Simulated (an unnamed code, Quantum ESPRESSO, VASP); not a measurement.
Code comparison for SrCl2 (P1, 3 atoms in the cell)

Self-consistent single point, at a second geometry (lattice scaled by 0.98). First geometry:

```xyz
3
Lattice="0.0000 3.4900 3.4900 3.4900 0.0000 3.4900 3.4900 3.4900 0.0000" Properties=species:S:1:pos:R:3 pbc="T T T"
Sr    -0.0228    -0.0011    -0.0406
Cl     1.7643     1.7074     1.7397
Cl     5.2385     5.2737     5.2809
```

Shared settings, as the unnamed code writes them: kpoints.mp_grid.grid = 4 4 4; scf.occupations.method = fermi_dirac; scf.occupations.width = 0.0037 Ry. Potentials and cutoffs stand in the table.

| code | model | ΔF from the first geometry (meV/atom) | pressure (GPa) | largest force (eV/Å) | gap on the mesh (eV) | cutoff |
|---|---|---|---|---|---|---|
| Quantum ESPRESSO | PBE, PseudoDojo standard norm-conserving (PBE) pseudopotentials | 23.6 | 3.65 | 0.323 | 5.471 | 70 Ry |
| unnamed code | PBE, default PAW files | 23.8 | 3.68 | 0.323 | 5.467 | default |
| VASP | PBE, VASP's PBE PAW potentials (set 64) | 25.3 | 3.53 | 0.327 | 5.465 | 300 eV |

Size of the force on each atom (eV/Å): Sizes of forces hide their directions.

| code | Sr1 | Cl2 | Cl3 |
|---|---|---|---|
| Quantum ESPRESSO | 0.278 | 0.224 | 0.323 |
| unnamed code | 0.278 | 0.224 | 0.323 |
| VASP | 0.284 | 0.226 | 0.327 |

Gaps are read on the mesh.

The spread over the programs that give each value: ΔF from the first geometry within 1.7 meV/atom; pressure within 0.15 GPa; largest force within 0.004 eV/Å; gap on the mesh within 0.006 eV.

The unnamed code's pressure is given at a fixed set of plane waves, as the other plane-wave codes print theirs.

VASP's run is marked for a possible Pulay error in its stress at this cutoff; no cutoff test was made.

The starting cell has typed, rounded lattice constants, without a prior relaxation at this level. Its atoms were displaced at random from the sites of space group no. 225. For this run, on top of that: lattice scaled by 0.98.

Left out of this page: ABINIT (with a known weakness of the program); GPAW, CP2K, Elk, FLEUR and SIESTA (not drawn, or without a comparable value).

Keys are those of the unnamed code.
